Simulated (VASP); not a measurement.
ZnSiP₂ (chalcopyrite): the formation energy from VASP (plane waves, PAW) at several levels of theory. The references are hcp Zn, diamond-structure Si and black phosphorus at the same level; no temperature or zero-point terms are added.   ZnSiP₂ itself has no weakly bound layers, but black phosphorus does: without a dispersion term their distance and binding are unreliable, and this carries over into the formation energies.

```csv
level,formation energy (eV/atom)
LDA,-0.326
PBE,-0.330
PBEsol,-0.317
r2SCAN,-0.404
```

The cell of the LDA run:

```yaml
crystal:
  lattice:
    - [-2.65634, 2.65634, 5.18090]
    - [2.65634, -2.65634, 5.18090]
    - [2.65634, 2.65634, -5.18090]
  atoms:
    - { symbol: Zn, position: [0.00000, 0.00000, 0.00000] }
    - { symbol: Zn, position: [0.75000, 0.25000, 0.50000] }
    - { symbol: Si, position: [0.50000, 0.50000, 0.00000] }
    - { symbol: Si, position: [0.25000, 0.75000, 0.50000] }
    - { symbol: P, position: [0.87500, 0.86161, 0.48661] }
    - { symbol: P, position: [0.13839, 0.62500, 0.01339] }
    - { symbol: P, position: [0.37500, 0.38839, 0.51339] }
    - { symbol: P, position: [0.61161, 0.12500, 0.98661] }
```

Only levels that ran to the end are used. Left out are those held back, those with too coarse a band path, GW runs whose mesh misses a band edge, hybrids' fits of cells that aren't cubic and levels without matching references; a question may draw on a part of the rest.
